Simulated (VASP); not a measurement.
Data:

```yaml
crystal:
  lattice:
    - [0.00000, 2.31000, 2.31000]
    - [2.31000, 0.00000, 2.31000]
    - [2.31000, 2.31000, 0.00000]
  atoms:
    - { symbol: Li, position: [0.25000, 0.25000, 0.25000] }
    - { symbol: Li, position: [0.75000, 0.75000, 0.75000] }
    - { symbol: O, position: [0.00000, 0.00000, 0.00000] }
```

All values below come from PBE GGA, VASP's PBE PAW potentials (set 64) (plane waves; VASP). Run with 600 eV cut-off, 12×12×12 Γ-centred mesh, Gaussian smearing of 0.050 eV, potentials Li_sv O.

Each row applies one change to this cell, which was relaxed at other settings and keeps the small stress of the first row; at a fixed cut-off the stress holds a Pulay part, so it need not integrate to ΔE exactly. Stress is in GPa, positive when the cell is compressed; gaps are those on the k-mesh, and 0.00 means metallic.

```csv
change,ΔE (meV/atom),σxx,σyy,σzz,"largest shear component, with its sign (GPa)",largest force (eV/Å),gap (eV)
none,0.0,0.00,0.00,0.00,0.00,0.000,4.97
shear strain γ_xy = +0.5 %,0.0,0.00,0.00,0.00,-0.28,0.001,4.97
shear strain γ_xy = -0.5 %,0.0,0.00,0.00,0.00,0.29,0.001,4.97
shear strain γ_xy = +1.0 %,0.2,0.01,0.01,0.01,-0.57,0.002,4.96
shear strain γ_xy = -1.0 %,0.2,0.01,0.01,0.01,0.57,0.002,4.96
shear strain γ_xy = +1.5 %,0.3,0.03,0.03,0.01,-0.86,0.003,4.96
shear strain γ_xy = -1.5 %,0.3,0.03,0.03,0.01,0.86,0.003,4.96
shear strain γ_xy = +2.0 %,0.6,0.04,0.04,0.02,-1.14,0.005,4.95
shear strain γ_xy = -2.0 %,0.6,0.04,0.04,0.02,1.14,0.005,4.95
shear strain γ_xy = +2.5 % with the ions relaxed,0.9,0.08,0.08,0.04,-1.43,0.004,4.94
shear strain γ_xy = -2.5 % with the ions relaxed,0.9,0.08,0.08,0.04,1.43,0.004,4.94
shear strain γ_xy = +3.0 % with the ions relaxed,1.3,0.11,0.11,0.06,-1.71,0.004,4.93
shear strain γ_xy = -3.0 % with the ions relaxed,1.3,0.11,0.11,0.06,1.71,0.004,4.93
```

Failed runs are left out, and for metals the shear rows, which the mesh's noise covers.

The compound is Li2O in the antifluorite structure. The cell was not relaxed at this level.
